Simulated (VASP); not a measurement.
# AgH8O4F in VASP: further runs

AgH8O4F is run at these levels: LDA; tasks: molecular dynamics, single point.

Everything below comes from runs of VASP 6.6.1. Logs are shortened: lines on timing, memory, paths and dates and some standing lists are left out, and cuts for length are marked.

## Step 1: The cell of the first run

The cell holds a disordered packing, 14 atoms: a = 5.974 Å, b = 5.974 Å, c = 5.974 Å, α = 90.00°, β = 90.00°, γ = 90.00°.

## Step 2: Molecular dynamics, LDA

File INCAR:

```
PREC = Normal
ENCUT = 440
EDIFF = 1E-5
ISMEAR = -1
SIGMA = 0.02
LREAL = False
LASPH = True
NELM = 120
ALGO = Normal
ISIF = 2
LWAVE = False
LCHARG = False
NBANDS = 38
IBRION = 0
NSW = 40
POTIM = 0.5
TEBEG = 400.0
TEEND = 400.0
ISYM = 0
NELMIN = 4
RANDOM_SEED = 206579 0 0
MDALGO = 3
LANGEVIN_GAMMA = 20 20 20 20
GGA_COMPAT = False
MAXMIX = 40
```

File KPOINTS:

```
regular mesh
0
Gamma
  1 1 1
```

File POSCAR:

```
AgH8O4F
1.0
    5.9739610000      0.0000000000      0.0000000000
    0.0000000000      5.9739610000      0.0000000000
    0.0000000000      0.0000000000      5.9739610000
O H Ag F
4 8 1 1
Direct
    0.9471207700      0.6021449700      0.7220033300
    0.3739649900      0.8333127300      0.4800644400
    0.6174743400      0.4756677300      0.4314411200
    0.6504381000      0.2738541400      1.0958967700
    1.0070080100      0.4615052200      0.7883693500
    0.8476861800      0.5426341700      0.5996159800
    0.3115428700      0.7823463500      0.3401342600
    0.5076605600      0.7312307300      0.4987233100
    0.5090865700      0.3758596000      0.5132540300
    0.6275567700      0.3987086800      0.2738672600
    0.6076198200      0.1154387000      1.1212904400
    0.7908230700      0.2748074500      1.0103851400
    0.0865615400      0.9302040200     -0.2106792300
    1.0626405300      0.2612209900      0.9351871700
```

Potentials or basis: VASP PAW LDA potentials, release 64 (O, H, Ag, F).

Run with:

```console
$ cat potpaw_LDA.64/O/POTCAR potpaw_LDA.64/H/POTCAR potpaw_LDA.64/Ag/POTCAR potpaw_LDA.64/F/POTCAR > POTCAR
$ mpirun -np 1 vasp_gam > vasp.out
```

OUTCAR:

```text
PREC = Normal
   ENCUT = 440
   EDIFF = 1E-5
   ISMEAR = -1
   LREAL = False
   LASPH = True
   NELM = 120
   ISIF = 2
   IBRION = 0
   NSW = 40
   POTIM = 0.5
   TEBEG = 400.0
   ISYM = 0
   NELMIN = 4

 ion  position               nearest neighbor table
   1  0.947  0.602  0.722-   5 1.00   6 1.01  13 2.17
   2  0.374  0.833  0.480-   7 0.96   8 1.01  13 2.59
   3  0.617  0.476  0.431-   9 1.01  10 1.05
   4  0.650  0.274  0.096-  12 0.98  11 0.99  10 1.31
   5  0.007  0.462  0.788-   1 1.00
   6  0.848  0.543  0.600-   1 1.01
   7  0.312  0.782  0.340-   2 0.96
   8  0.508  0.731  0.499-   2 1.01
   9  0.509  0.376  0.513-   3 1.01
  10  0.628  0.399  0.274-   3 1.05   4 1.31
  11  0.608  0.115  0.121-   4 0.99
  12  0.791  0.275  0.010-   4 0.98
  13  0.087  0.930  0.789-  14 2.17   1 2.17   2 2.59
  14  0.063  0.261  0.935-  13 2.17

IMPORTANT INFORMATION: All symmetrisations will be switched off!
NOSYMM: (Re-)initialisation of all symmetry stuff for point group C_1.

----------------------------------------------------------------------------------------

                                     Primitive cell

  volume of cell :     213.2000

  direct lattice vectors                    reciprocal lattice vectors
     5.973961000  0.000000000  0.000000000     0.167393125  0.000000000  0.000000000
     0.000000000  5.973961000  0.000000000     0.000000000  0.167393125  0.000000000
     0.000000000  0.000000000  5.973961000     0.000000000  0.000000000  0.167393125

  length of vectors
     5.973961000  5.973961000  5.973961000     0.167393125  0.167393125  0.167393125

  position of ions in fractional coordinates (direct lattice)
     0.947120770  0.602144970  0.722003330
     0.373964990  0.833312730  0.480064440
     0.617474340  0.475667730  0.431441120
     0.650438100  0.273854140  0.095896770
     0.007008010  0.461505220  0.788369350
     0.847686180  0.542634170  0.599615980
     0.311542870  0.782346350  0.340134260
     0.507660560  0.731230730  0.498723310
     0.509086570  0.375859600  0.513254030
     0.627556770  0.398708680  0.273867260
     0.607619820  0.115438700  0.121290440
     0.790823070  0.274807450  0.010385140
     0.086561540  0.930204020  0.789320770
     0.062640530  0.261220990  0.935187170

  ion indices of the primitive-cell ions
   primitive index   ion index
                 1           1
                 2           2
                 3           3
                 4           4
                 5           5
                 6           6
                 7           7
                 8           8
                 9           9
                10          10
                11          11
                12          12
                13          13
                14          14

----------------------------------------------------------------------------------------

 KPOINTS: regular mesh

Automatic generation of k-mesh.
 Grid dimensions read from file:
 generate k-points for:    1    1    1

 Generating k-lattice:

  Cartesian coordinates                     Fractional coordinates (reciprocal lattice)
     0.167393125  0.000000000  0.000000000     1.000000000  0.000000000  0.000000000
     0.000000000  0.167393125  0.000000000     0.000000000  1.000000000  0.000000000
     0.000000000  0.000000000  0.167393125     0.000000000  0.000000000  1.000000000

  Length of vectors
     0.167393125  0.167393125  0.167393125

  Shift w.r.t. Gamma in fractional coordinates (k-lattice)
     0.000000000  0.000000000  0.000000000

 Subroutine IBZKPT returns following result:
 ===========================================

 Found      1 irreducible k-points:

 Following reciprocal coordinates:
            Coordinates               Weight
  0.000000  0.000000  0.000000      1.000000
   k-points           NKPTS =      1   k-points in BZ     NKDIM =      1   number of bands    NBANDS=     38
   number of dos      NEDOS =    301   number of ions     NIONS =     14
   total plane-waves  NPLWV =  32768
   dimension x,y,z NGX =    32 NGY =   32 NGZ =   32
   dimension x,y,z NGXF=    64 NGYF=   64 NGZF=   64
   ions per type =               4   8   1   1
   NGX,Y,Z   is equivalent  to a cutoff of   8.91,  8.91,  8.91 a.u.
   NGXF,Y,Z  is equivalent  to a cutoff of  17.81, 17.81, 17.81 a.u.
 SYSTEM =  unknown system
   PREC   = normal    normal or accurate (medium, high low for compatibility)
   ISTART =      0    job   : 0-new  1-cont  2-samecut
   ICHARG =      2    charge: 1-file 2-atom 10-const
   ISPIN  =      1    spin polarized calculation?
   LNONCOLLINEAR =      F non collinear calculations
   LSORBIT =      F    spin-orbit coupling
   LASPH  =      T    aspherical Exc in radial PAW
   ENCUT  =  440.0 eV  32.34 Ry    5.69 a.u.  10.22 10.22 10.22*2*pi/ulx,y,z
   NELM   =    120;   NELMIN=  4; NELMDL= -5     # of ELM steps
   EDIFF  = 0.1E-04   stopping-criterion for ELM
   LREAL  =      F    real-space projection
   EDIFFG = 0.1E-03   stopping-criterion for IOM
   NSW    =     40    number of steps for IOM
   IBRION =      0    ionic relax: 0-MD 1-quasi-New 2-CG
   NFREE  =      0    steps in history (QN), initial steepest desc. (CG)
   ISIF   =      2    stress and relaxation
   ISYM   =      0    0-nonsym 1-usesym 2-fastsym
   POTIM  = 0.5000    time-step for ionic-motion
   TEBEG  =  400.0;   TEEND  = 400.0 temperature during run
   PSTRESS=    0.0 pullay stress
   NELECT =      50.0000    total number of electrons
   NUPDOWN=      -1.0000    fix difference up-down
   EMIN   =  10.00;   EMAX   =-10.00  energy-range for DOS
   EFERMI =   0.00;   METHOD = LEGACY
   ISMEAR =    -1;   SIGMA  =   0.02  broadening in eV -4-tet -1-fermi 0-gaus
   EFERMI_NEDOS =   21; number of points for ismear=-14 and -15
   IALGO  =     38    algorithm
   IMIX   =      4    mixing-type and parameters
     AMIX     =   0.40;   BMIX     =  1.00
     AMIX_MAG =   1.60;   BMIX_MAG =  1.00
  volume/ion in A,a.u.               =      15.23       102.77
  Fermi-wavevector in a.u.,A,eV,Ry     =   1.009568  1.907808 13.867446  1.019229
  Thomas-Fermi vector in A             =   2.142505
   LORBIT       =      0    0 simple, 1 ext, 2 COOP (PROOUT), +10 PAW based schemes
   GGA     = CA    functional components
   LHFCALC =     F    Hartree Fock is set to
   AEXX    =    0.0000 exact exchange contribution
   IVDW    =     0    specifies the selected vdW correction
   LEPSILON=     F    determine dielectric tensor
   LRPA    =     F    only Hartree local field effects (RPA)
 molecular dynamics for ions
 non-spin polarized calculation
  energy-cutoff  :      440.00
  volume of cell :      213.20
 maximum number of plane-waves:      2229
   NGX = 21   NGY = 21   NGZ = 21

--------------------------------------- Ionic step        1  -------------------------------------------

 number of electron      50.0000031 magnetization

 Free energy of the ion-electron system (eV)
  ---------------------------------------------------
  ext. energy  EPLUGINS =         0.00000000
  ---------------------------------------------------
  free energy    TOTEN  =       -68.74209494 eV

  energy without entropy =      -68.74209494  energy(sigma->0) =      -68.74209494

------------------------ aborting loop because EDIFF is reached ----------------------------------------

  FORCE on cell =-STRESS in cart. coord.  units (eV):
  Direction    XX          YY          ZZ          XY          YZ          ZX
  --------------------------------------------------------------------------------------
  -------------------------------------------------------------------------------------
  Total       -3.1534824     -5.2800306     -0.4079339     -1.7024045     -0.1447831      0.4811087
  in kB      -23.6981170    -39.6789231     -3.0655840    -12.7934060     -1.0880312      3.6154856
  external PRESSURE =     -22.1475414 kB  Pullay stress =       0.0000000 kB
[... 151 lines left out ...]
  ENERGY OF THE ELECTRON-ION-THERMOSTAT SYSTEM (eV)
  ---------------------------------------------------
% ion-electron   TOTEN  =       -68.686405  see above
  kinetic energy EKIN   =         0.714886
  kin. lattice  EKIN_LAT=         0.000000  (temperature  395.04 K)
  nose potential ES     =         0.000000
  nose kinetic   EPS    =         0.000000
  ---------------------------------------------------
  total energy   ETOTAL =       -67.971519 eV

[... ionic steps 4 to 37 ...]

--------------------------------------- Ionic step       38  -------------------------------------------

 number of electron      50.0000080 magnetization

------------------------ aborting loop because EDIFF is reached ----------------------------------------

  FORCE on cell =-STRESS in cart. coord.  units (eV):
  Direction    XX          YY          ZZ          XY          YZ          ZX
  --------------------------------------------------------------------------------------
  -------------------------------------------------------------------------------------
  Total       -4.2588279     -3.1392424     -3.1259189     -0.8484882      0.0246331      0.6702407
  in kB      -32.0046823    -23.5911047    -23.4909800     -6.3763070      0.1851157      5.0367948
  external PRESSURE =     -26.3622557 kB  Pullay stress =       0.0000000 kB
[... 93 lines left out ...]
  ENERGY OF THE ELECTRON-ION-THERMOSTAT SYSTEM (eV)
  ---------------------------------------------------
% ion-electron   TOTEN  =       -69.089311  see above
  kinetic energy EKIN   =         0.851670
  kin. lattice  EKIN_LAT=         0.000000  (temperature  470.63 K)
  nose potential ES     =         0.000000
  nose kinetic   EPS    =         0.000000
  ---------------------------------------------------
  total energy   ETOTAL =       -68.237641 eV

--------------------------------------- Ionic step       40  -------------------------------------------

 number of electron      50.0000069 magnetization

 Free energy of the ion-electron system (eV)
  ---------------------------------------------------
  ext. energy  EPLUGINS =         0.00000000
  ---------------------------------------------------
  free energy    TOTEN  =       -69.05647888 eV

  energy without entropy =      -69.05647888  energy(sigma->0) =      -69.05647888

 E-fermi :  -2.6558     XC(G=0):  -6.5790

 val. band max:       -3.2099646132   @ k =   0.0000   0.0000   0.0000
 cond. band min:      -0.2743006588   @ k =   0.0000   0.0000   0.0000
 fundamental gap:      2.9356639545
 Fermi energy:        -2.6557672555

 k-point     1 :       0.0000    0.0000    0.0000
  band No.  band energies     occupation
      1     -24.2044      2.00000
      2     -22.8594      2.00000
      3     -22.2649      2.00000
      4     -21.7932      2.00000
      5     -21.2149      2.00000
      6     -10.7919      2.00000
[... 29 lines left out ...]
     36       7.0353      0.00000
     37       7.1786      0.00000
 [bands above 37 left out]

------------------------ aborting loop because EDIFF is reached ----------------------------------------

  FORCE on cell =-STRESS in cart. coord.  units (eV):
  Direction    XX          YY          ZZ          XY          YZ          ZX
  --------------------------------------------------------------------------------------
  -------------------------------------------------------------------------------------
  Total       -4.3976649     -3.8557789     -2.9096005     -1.0706228     -0.2685557      0.0320574
  in kB      -33.0480291    -28.9758082    -21.8653681     -8.0456276     -2.0181704      0.2409083
  external PRESSURE =     -27.9630685 kB  Pullay stress =       0.0000000 kB
[... 35 lines left out ...]
  ENERGY OF THE ELECTRON-ION-THERMOSTAT SYSTEM (eV)
  ---------------------------------------------------
% ion-electron   TOTEN  =       -69.056479  see above
  kinetic energy EKIN   =         0.774675
  kin. lattice  EKIN_LAT=         0.000000  (temperature  428.08 K)
  nose potential ES     =         0.000000
  nose kinetic   EPS    =         0.000000
  ---------------------------------------------------
  total energy   ETOTAL =       -68.281804 eV
```

It took 97 s on 1 thread of Intel Xeon (Emerald Rapids), shared host; peak memory 0.18 GiB.

Step by step:
```csv
step,potential energy change (eV),largest force (eV/Å),pressure (GPa),volume (Å³),temperature (K)
1,0.0000,1.9182,-2.21,213.20,416
2,0.0117,2.1130,-2.36,213.20,428
3,0.0557,2.2892,-2.46,213.20,395
4,0.1073,2.3581,-2.52,213.20,365
5,0.1444,2.7530,-2.58,213.20,338
6,0.1526,2.8866,-2.60,213.20,327
7,0.1233,2.7603,-2.63,213.20,356
8,0.0711,2.4747,-2.73,213.20,388
9,0.0049,1.9715,-2.79,213.20,400
10,-0.0456,2.0201,-2.77,213.20,417
11,-0.0685,2.2622,-2.57,213.20,440
12,-0.0511,2.5339,-2.30,213.20,425
13,-0.0119,2.7491,-2.09,213.20,391
14,0.0217,3.6862,-1.89,213.20,367
15,0.0089,3.9414,-1.80,213.20,373
16,-0.0505,3.4485,-1.85,213.20,408
17,-0.1303,2.4360,-2.00,213.20,460
18,-0.1989,2.0240,-2.23,213.20,501
19,-0.2255,1.8895,-2.37,213.20,509
20,-0.2102,1.9012,-2.51,213.20,503
21,-0.1632,2.1177,-2.56,213.20,478
22,-0.1114,2.5858,-2.61,213.20,452
23,-0.0661,2.8885,-2.62,213.20,436
24,-0.0532,3.0190,-2.70,213.20,422
25,-0.0802,2.9974,-2.81,213.20,449
26,-0.1430,2.8043,-2.98,213.20,499
27,-0.2080,2.4659,-3.11,213.20,519
28,-0.2587,1.9838,-3.18,213.20,530
29,-0.2877,1.5930,-3.12,213.20,518
30,-0.2919,1.6201,-2.98,213.20,487
31,-0.2726,1.7333,-2.86,213.20,458
32,-0.2506,1.8024,-2.68,213.20,437
33,-0.2394,2.3666,-2.56,213.20,435
34,-0.2457,2.6338,-2.46,213.20,431
35,-0.2752,2.4879,-2.47,213.20,451
36,-0.3189,2.0015,-2.51,213.20,491
37,-0.3507,1.9435,-2.58,213.20,492
38,-0.3606,1.9706,-2.64,213.20,485
39,-0.3472,1.9956,-2.70,213.20,471
40,-0.3144,2.0154,-2.80,213.20,428
```

Caveat: the k points lie up to 1.05 Å⁻¹ apart, too coarse for converged energies, forces and pressures; the cutoff is under 1.25 times the usual one of these potentials, so pressure, stress and relaxed cells hold a basis-set (Pulay) error.

## Step 3: Single point, LDA

File INCAR:

```
SYSTEM = AgH8O4F
PREC = Accurate
ENCUT = 520
EDIFF = 1E-6
ISMEAR = -1
SIGMA = 0.02
LREAL = .False.
LASPH = .True.
NELM = 120
ALGO = Normal
ISIF = 2
LWAVE = .False.
LCHARG = .False.
GGA = CA
NBANDS = 38
GGA_COMPAT = .False.
```

File KPOINTS:

```
regular mesh
0
Gamma
  1 1 1
  0 0 0
```

File POSCAR:

```
AgH8O4F
1.0
    5.9739610000      0.0000000000      0.0000000000
    0.0000000000      5.9739610000      0.0000000000
    0.0000000000      0.0000000000      5.9739610000
O H Ag F
4 8 1 1
Direct
    0.9800365285      0.5960701786      0.6954849555
    0.3809365344      0.8277422635      0.5109675138
    0.6367801865      0.4561964834      0.4471405153
    0.6242424415      0.2205237028      1.1006265357
    0.9954701746      0.4828119902      0.8120407883
    0.8454357168      0.5498529368      0.5896088039
    0.2471559490      0.8377523723      0.4139966766
    0.4516266511      0.6760338743      0.4772880171
    0.5891903211      0.3106649006      0.5102142448
    0.6877179145      0.4140971125      0.3016926291
    0.5182156362      0.1150325555      1.0243287494
    0.7760512665      0.2055085395      0.9999730497
    0.0854374510      0.9157073506     -0.1976745412
    1.0262537703      0.2172260582      0.9073209551
```

Potentials or basis: VASP PAW LDA potentials, release 64 (O, H, Ag, F).

Run with:

```console
$ cat potpaw_LDA.64/O/POTCAR potpaw_LDA.64/H/POTCAR potpaw_LDA.64/Ag/POTCAR potpaw_LDA.64/F/POTCAR > POTCAR
$ mpirun -np 1 vasp_gam > vasp.out
```

It took 12 s on 1 thread of Intel Xeon 8481C, shared host; peak memory 0.25 GiB.

Results (log left out):

```yaml
Free_energy: -68.5080 eV
Pressure: -1.4 GPa
Largest_force: 3.173 eV/Å
```

Forces on the atoms (eV/Å):
```
O   -0.859  0.475 -1.268
O   -0.222 -0.361 -0.453
O   -0.160  0.589  2.505
O    1.721 -1.154 -2.403
H    0.103 -1.063  0.138
H    0.828  0.325  1.049
H    0.571 -0.134  0.230
H   -0.241  0.651  0.274
H    0.001  0.349 -0.126
H   -0.003 -0.726 -2.044
H    0.578  0.871  0.729
H   -1.562  0.217  1.453
Ag  -0.249 -1.418 -0.816
F   -0.507  1.378  0.732
```

Stress tensor (GPa, compression positive):
```
-4.28 -0.76 -0.62
-0.76 -0.09 -0.21
-0.62 -0.21  0.07
```

Levels at points of the mesh, in eV from the Fermi level:
```tsv
k point	band 21	band 22	band 23	band 24	band 25	band 26	band 27	band 28	band 29	band 30
(0.00, 0.00, 0.00)	-1.68	-1.53	-1.52	-0.85	-0.50	2.25	5.29	5.97	6.44	6.64
```

Caveat: the k points lie up to 1.05 Å⁻¹ apart, too coarse for converged energies, forces and pressures.

## Step 4: Single point, LDA

File INCAR:

```
SYSTEM = AgH8O4F
  ALGO = Normal
  EDIFF = 1E-6
  ENCUT = 520
  GGA = CA
  GGA_COMPAT = .False.
  ISIF = 2
  ISMEAR = -1
  LASPH = .True.
  LCHARG = .False.
  LREAL = .False.
  LWAVE = .False.
  NBANDS = 38
  NELM = 120
  PREC = Accurate
  SIGMA = 0.02
```

File KPOINTS:

```
k-points
0
Gamma
  1 1 1
  0 0 0
```

File POSCAR:

```
AgH8O4F
1.0
    5.9739610000      0.0000000000      0.0000000000
    0.0000000000      5.9739610000      0.0000000000
    0.0000000000      0.0000000000      5.9739610000
O H Ag F
4 8 1 1
Direct
    0.9833174338      0.6223006812      0.7167773610
    0.3868957297      0.8547427745      0.4660224598
    0.6299170684      0.4409134911      0.5041043957
    0.7155553911      0.2444274410      1.0711820851
    1.0384232505      0.4809204479      0.7708788189
    0.8485827075      0.5716977396      0.6247278816
    0.2462018081      0.8397778291      0.3791286887
    0.4310875146      0.6944973360      0.4702909845
    0.5700907656      0.3559949588      0.6289964062
    0.6685514017      0.3457337602      0.3637117818
    0.6467902954      0.0957488675      1.0592636946
    0.8803706619      0.2219465443      1.0635154799
    0.0611989265      0.9394102171     -0.2124386148
    1.1197763092      0.2436239540      0.8971099744
```

Run with:

```console
$ cat potpaw_LDA.64/O/POTCAR potpaw_LDA.64/H/POTCAR potpaw_LDA.64/Ag/POTCAR potpaw_LDA.64/F/POTCAR > POTCAR
$ mpirun -np 1 vasp_gam > vasp.out
```

Run time: 18 s. Hardware: 1 thread of Intel Xeon 8481C, shared host; peak memory 0.24 GiB.

It converged, with:

| Property | Result |
| --- | --- |
| Free energy | -68.8839 eV |
| Pressure | -1.4 GPa |
| Largest force | 2.199 eV/Å |

Forces in eV/Å, atoms in the order of the input:
```
O   -1.452  0.509 -1.499
O   -0.878 -0.467 -0.530
O    0.720  0.348 -1.161
O   -0.131 -0.131  0.833
H    1.082 -1.497  1.193
H   -0.003  0.328  0.098
H    0.443  0.434  0.253
H    0.603  0.017  0.254
H   -0.086 -0.630  0.017
H   -0.576  0.469  0.877
H    0.090  0.195  0.122
H    0.026  0.138 -0.486
Ag   0.146 -0.388 -0.052
F    0.018  0.676  0.082
```

Stress tensor (GPa, compression positive):
```
-1.38 -0.47  0.32
-0.47 -0.02 -1.17
 0.32 -1.17 -2.68
```

Levels at points of the mesh, in eV from the Fermi level:
| k point | band 21 | band 22 | band 23 | band 24 | band 25 | band 26 | band 27 | band 28 | band 29 | band 30 |
| --- | --- | --- | --- | --- | --- | --- | --- | --- | --- | --- |
| (0.00, 0.00, 0.00) | -1.88 | -1.65 | -1.46 | -0.88 | -0.52 | 2.61 | 5.69 | 6.23 | 6.44 | 6.80 |

Caveat: the k points lie up to 1.05 Å⁻¹ apart, too coarse for converged energies, forces and pressures; the atoms stand as in a frame of molecular dynamics.

(Part 1 of 2 ends here.)
